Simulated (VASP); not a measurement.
Method: PBEsol GGA, VASP's PBE PAW potentials (set 64) (plane waves; VASP).

The input files of a VASP run:

KPOINTS:
```
kpoints
0
gamma
  16 16 16
```

INCAR:
```
SYSTEM  =  ScN
PREC  =  Accurate; ENCUT  =  520; LREAL  =  .False.
LASPH  =  .True.
EDIFF  =  1E-7; NELM  =  100; ALGO  =  Normal
LMAXMIX  =  4
ISMEAR  =  -5
GGA  =  PS
ISIF  =  2
LWAVE  =  .False.; LCHARG  =  .True.; LORBIT  =  11
NEDOS  =  601
```

POSCAR:
```
ScN
1
    0.0000000000     2.2362564554     2.2362564554
    2.2362564554     0.0000000000     2.2362564554
    2.2362564554     2.2362564554     0.0000000000
Sc N
1 1
Direct
  0.0000000000   0.0000000000   0.0000000000
  0.5000000000   0.5000000000   0.5000000000
```

POTCAR, in this order: Sc_sv N (PBE.64 set). Program: vasp_std.

What VASP printed:

OUTCAR:
```
 ion  position               nearest neighbor table
   1  0.000  0.000  0.000-   2 2.24   2 2.24   2 2.24   2 2.24   2 2.24   2 2.24
   2  0.500  0.500  0.500-   1 2.24   1 2.24   1 2.24   1 2.24   1 2.24   1 2.24
  LATTYP: Found a face centered cubic cell.
 ALAT       =     4.4725129108
 Subroutine PRICEL returns:
 Original cell was already a primitive cell.
 Subroutine GETGRP returns: Found 48 space group operations
The static configuration has the point symmetry O_h .
The dynamic configuration has the point symmetry O_h .
 Subroutine INISYM returns: Found 48 space group operations
 Subroutine IBZKPT returns following result:
 Found    145 irreducible k-points:

 Following reciprocal coordinates:
            Coordinates               Weight
  0.000000  0.000000  0.000000      1.000000
  0.062500  0.000000  0.000000      8.000000
  0.125000  0.000000  0.000000      8.000000
  0.187500  0.000000  0.000000      8.000000
  0.250000  0.000000  0.000000      8.000000
  0.312500  0.000000  0.000000      8.000000
  0.375000  0.000000  0.000000      8.000000
  0.437500  0.000000  0.000000      8.000000
  0.500000  0.000000  0.000000      4.000000
  0.062500  0.062500  0.000000      6.000000
  0.125000  0.062500  0.000000     24.000000
  0.187500  0.062500  0.000000     24.000000
  0.250000  0.062500  0.000000     24.000000
  0.312500  0.062500  0.000000     24.000000
  0.375000  0.062500  0.000000     24.000000
  0.437500  0.062500  0.000000     24.000000
  0.500000  0.062500  0.000000     24.000000
 -0.437500  0.062500  0.000000     24.000000
 -0.375000  0.062500  0.000000     24.000000
 -0.312500  0.062500  0.000000     24.000000
 -0.250000  0.062500  0.000000     24.000000
 -0.187500  0.062500  0.000000     24.000000
 -0.125000  0.062500  0.000000     24.000000
 -0.062500  0.062500  0.000000     12.000000
...
```

OSZICAR:
```
       N       E                     dE             d eps       ncg     rms          rms(c)
DAV:   1     0.128816276766E+03    0.12882E+03   -0.77255E+03  3496   0.148E+03
DAV:   2    -0.116407847387E+02   -0.14046E+03   -0.13508E+03  3652   0.420E+02
DAV:   3    -0.235388287327E+02   -0.11898E+02   -0.11325E+02  5560   0.112E+02
DAV:   4    -0.238002476484E+02   -0.26142E+00   -0.26100E+00  5168   0.146E+01
DAV:   5    -0.238020511551E+02   -0.18035E-02   -0.18012E-02  4500   0.107E+00    0.154E+01
DAV:   6    -0.195780064358E+02    0.42240E+01   -0.22364E+01  5748   0.547E+01    0.691E+00
DAV:   7    -0.193886955945E+02    0.18931E+00   -0.12805E+00  5620   0.129E+01    0.461E+00
DAV:   8    -0.193525029122E+02    0.36193E-01   -0.45778E-01  5372   0.106E+01    0.279E+00
DAV:   9    -0.193273951454E+02    0.25108E-01   -0.36799E-02  5444   0.332E+00    0.926E-01
DAV:  10    -0.193238711680E+02    0.35240E-02   -0.10844E-02  5432   0.158E+00    0.192E-01
DAV:  11    -0.193237276765E+02    0.14349E-03   -0.10176E-03  5636   0.595E-01    0.625E-02
DAV:  12    -0.193237201673E+02    0.75092E-05   -0.17151E-04  5560   0.221E-01    0.119E-02
DAV:  13    -0.193237134719E+02    0.66953E-05   -0.10294E-05  5584   0.310E-02    0.213E-03
DAV:  14    -0.193237128209E+02    0.65108E-06   -0.45060E-07  4960   0.559E-03    0.889E-04
DAV:  15    -0.193237129913E+02   -0.17046E-06   -0.27178E-08  2248   0.150E-03    0.337E-04
DAV:  16    -0.193237128644E+02    0.12691E-06   -0.14351E-08  1980   0.301E-03    0.855E-04
DAV:  17    -0.193237129201E+02   -0.55647E-07   -0.41652E-09  1880   0.154E-03
   1 F= -.19323713E+02 E0= -.19323713E+02  d E =0.000000E+00
```

### OUTCAR
```
------------------------ aborting loop because EDIFF is reached ----------------------------------------
  FORCE on cell =-STRESS in cart. coord.  units (eV):
  Direction    XX          YY          ZZ          XY          YZ          ZX
  --------------------------------------------------------------------------------------
  Total        0.0059499      0.0059499      0.0059499     -0.0000000      0.0000000      0.0000000
  in kB        0.4262147      0.4262147      0.4262147     -0.0000000      0.0000000      0.0000000
  external PRESSURE =       0.4262147 kB  Pullay stress =       0.0000000 kB
  volume of cell :       22.37
      direct lattice vectors                 reciprocal lattice vectors
     0.000000000  2.236256455  2.236256455    -0.223587952  0.223587952  0.223587952
     2.236256455  0.000000000  2.236256455     0.223587952 -0.223587952  0.223587952
     2.236256455  2.236256455  0.000000000     0.223587952  0.223587952 -0.223587952
 POSITION                                       TOTAL-FORCE (eV/Angst)
 -----------------------------------------------------------------------------------
      0.00000      0.00000      0.00000         0.000000     -0.000000      0.000000
      2.23626      2.23626      2.23626        -0.000000      0.000000     -0.000000
 -----------------------------------------------------------------------------------
    total drift:                                0.000000     -0.000000     -0.000000
  FREE ENERGIE OF THE ION-ELECTRON SYSTEM (eV)
  ---------------------------------------------------
  free  energy   TOTEN  =       -19.3237129201 eV

  energy  without entropy=      -19.3237129201  energy(sigma->0) =      -19.32371292

 total charge

# of ion       s       p       d       tot
------------------------------------------
    1        2.216   6.274   1.166   9.656
    2        1.240   2.456   0.000   3.696
--------------------------------------------------
tot          3.457   8.730   1.166  13.352
```
(Selected blocks of OUTCAR.)

For a metal the tetrahedron method with Blöchl corrections gives inexact stress and forces.

The compound is ScN in the rock salt structure. It was relaxed first.
